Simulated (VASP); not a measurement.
All values below come from PBEsol GGA, VASP's PBE PAW potentials (set 64) (plane waves; VASP 6.6.1).

VASP input:

KPOINTS:
```
Automatic mesh
0
Gamma
9 9 9
0 0 0
```

### POSCAR
```
KF
1
    0.0000000000     2.4116149027     2.4116149027
    2.4116149027    -0.0000000000     2.4116149027
    2.4116149027     2.4116149027     0.0000000000
K F
1 1
Direct
  0.0000000000   0.0000000000   0.0000000000
  0.5000000000   0.5000000000   0.5000000000
```

INCAR:
```
ALGO = Normal
EDIFF = 1E-6
EDIFFG = -0.02
ENCUT = 620
GGA = PS
IBRION = 2
ISIF = 3
ISMEAR = 0
LASPH = .True.
LCHARG = .False.
LREAL = .False.
LWAVE = .False.
NELM = 100
NSW = 40
PREC = Accurate
PSTRESS = 200
SIGMA = 0.05
SYSTEM = KF
```

POTCAR, in this order: K_sv F (PBE.64 set). Program: vasp_std.

What VASP printed:

File OSZICAR:
```
       N       E                     dE             d eps       ncg     rms          rms(c)
DAV:   1     0.129970374390E+03    0.12997E+03   -0.99456E+03   840   0.156E+03
DAV:   2    -0.385429774385E+01   -0.13382E+03   -0.12284E+03  1016   0.365E+02
DAV:   3    -0.903045106964E+01   -0.51762E+01   -0.51476E+01  1080   0.683E+01
DAV:   4    -0.917909648982E+01   -0.14865E+00   -0.14858E+00  1164   0.110E+01
DAV:   5    -0.918378519321E+01   -0.46887E-02   -0.46886E-02  1128   0.156E+00    0.746E+00
DAV:   6    -0.809151677031E+01    0.10923E+01   -0.36863E+00   896   0.229E+01    0.681E+00
DAV:   7    -0.807228897811E+01    0.19228E-01   -0.11707E-01  1084   0.350E+00    0.412E+00
DAV:   8    -0.806731324950E+01    0.49757E-02   -0.39436E-02   952   0.251E+00    0.209E-01
DAV:   9    -0.806789657644E+01   -0.58333E-03   -0.65236E-03  1112   0.740E-01    0.107E-01
DAV:  10    -0.806817533532E+01   -0.27876E-03   -0.10884E-03   912   0.402E-01    0.569E-02
DAV:  11    -0.806817244517E+01    0.28901E-05   -0.36077E-04  1004   0.220E-01    0.333E-02
DAV:  12    -0.806816101542E+01    0.11430E-04   -0.84750E-05   940   0.104E-01    0.410E-03
DAV:  13    -0.806816124969E+01   -0.23427E-06   -0.31652E-06  1032   0.207E-02
   1 F= -.45665068E+01 E0= -.45665068E+01  d E =-.456651E+01
```

**OUTCAR**
```
------------------------ aborting loop because EDIFF is reached ----------------------------------------
  FORCE on cell =-STRESS in cart. coord.  units (eV):
  Direction    XX          YY          ZZ          XY          YZ          ZX
  --------------------------------------------------------------------------------------
  Total        3.5102527      3.5102527      3.5102527     -0.0000000     -0.0000000      0.0000000
  in kB      200.4910943    200.4910943    200.4910943     -0.0000000     -0.0000000      0.0000000
  external PRESSURE =       0.4910943 kB  Pullay stress =     200.0000000 kB
  volume of cell :       28.05
      direct lattice vectors                 reciprocal lattice vectors
     0.000000000  2.411614903  2.411614903    -0.207329951  0.207329951  0.207329951
     2.411614903  0.000000000  2.411614903     0.207329951 -0.207329951  0.207329951
     2.411614903  2.411614903  0.000000000     0.207329951  0.207329951 -0.207329951
  FREE ENERGIE OF THE ION-ELECTRON SYSTEM (eV)
  ---------------------------------------------------
  free  energy   TOTEN  =        -8.0681612497 eV

  energy  without entropy=       -8.0681612497  energy(sigma->0) =       -8.06816125
  enthalpy is  TOTEN    =        -4.5665068084 eV   P V=        3.5016544413

 reached required accuracy - stopping structural energy minimisation
```
(Selected blocks of OUTCAR.)

OUTCAR:
```
 val. band max:       -1.7028037867   @ k =  -0.4444   0.4444   0.0000

 cond. band min:       6.0510851476   @ k =   0.0000   0.0000   0.0000


 Fermi energy:        -1.4454439255

 k-point     1 :       0.0000    0.0000    0.0000
  band No.  band energies     occupation
      1     -27.2264      2.00000
      2     -20.4824      2.00000
      3     -10.1022      2.00000
      4     -10.1022      2.00000
      5     -10.1022      2.00000
      6      -1.8345      2.00000
      7      -1.8345      2.00000
      8      -1.8345      2.00000
      9       6.0511      0.00000
     10       9.4845      0.00000
     11       9.4845      0.00000
     12       9.4845      0.00000

 k-point     2 :       0.1111    0.0000    0.0000
  band No.  band energies     occupation
      1     -27.1818      2.00000
      2     -20.5351      2.00000
      3     -10.1576      2.00000
      4     -10.1075      2.00000
      5     -10.1075      2.00000
      6      -2.0137      2.00000
      7      -1.9273      2.00000
      8      -1.9273      2.00000
      9       6.5015      0.00000
     10       9.2585      0.00000
     11       9.7195      0.00000
     12       9.7195      0.00000

 k-point     3 :       0.2222    0.0000    0.0000
  band No.  band energies     occupation
      1     -27.0652      2.00000
      2     -20.6727      2.00000
      3     -10.2964      2.00000
      4     -10.1204      2.00000
      5     -10.1204      2.00000
      6      -2.4158      2.00000
      7      -2.1546      2.00000
      8      -2.1546      2.00000
      9       7.5643      0.00000
     10       9.0368      0.00000
     11      10.3486      0.00000
     12      10.3486      0.00000

 k-point     4 :       0.3333    0.0000    0.0000
  band No.  band energies     occupation
      1     -26.9255      2.00000
      2     -20.8370      2.00000
      3     -10.4514      2.00000
      4     -10.1340      2.00000
      5     -10.1340      2.00000
      6      -2.8123      2.00000
...
```

The compound is KF, held in the rock salt structure by symmetry, though at this pressure real KF takes the CsCl structure. It was relaxed first under an external pressure of 20 GPa.
